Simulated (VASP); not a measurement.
ZnS (zinc blende) is relaxed at rising pressure, each step from the one before. Symmetry holds the structure type, and other phases were not tried: real ZnS turns to rock salt under high pressure, so the upper end of the series is metastable zinc blende. The k-mesh is the same at every pressure.

Given:

```cif
data_SZn
_chemical_formula_sum 'Zn1 S1'
_space_group_name_H-M_alt 'P 1'
_space_group_IT_number 1
_cell_length_a 3.79307
_cell_length_b 3.79307
_cell_length_c 3.79307
_cell_angle_alpha 60.000
_cell_angle_beta 60.000
_cell_angle_gamma 60.000
loop_
_space_group_symop_operation_xyz
  'x, y, z'
loop_
_atom_site_label
_atom_site_type_symbol
_atom_site_fract_x
_atom_site_fract_y
_atom_site_fract_z
_atom_site_occupancy
Zn1 Zn 0.00000 0.00000 0.00000 1
S1 S 0.25000 0.25000 0.25000 1
```

Method: PBEsol GGA, VASP's PBE PAW potentials (set 64) (plane waves; VASP). Settings: 500 eV cut-off, 9×9×9 Γ-centred mesh, Gaussian smearing of 0.050 eV, potentials Zn S.

```tsv
P (GPa)	V (Å³/atom)	H − H(0) (eV/atom)	space group	k-mesh
0	19.29	0.000	F-43m	9×9×9
5	?	?	F-43m	9×9×9
10	17.41	1.139	F-43m	9×9×9
20	?	?	F-43m	9×9×9
30	15.32	3.169	F-43m	9×9×9
45	14.33	4.554	F-43m	9×9×9
```

Question: Some entries are withheld; supply them.

Answer: 
- 20, V (Å³/atom): 16.20
- 20, H − H(0) (eV/atom): 2.186
- 5, V (Å³/atom): 18.21
- 5, H − H(0) (eV/atom): 0.584

Pressures at which the relaxation failed are left out.

The compound is ZnS in the zinc blende structure.
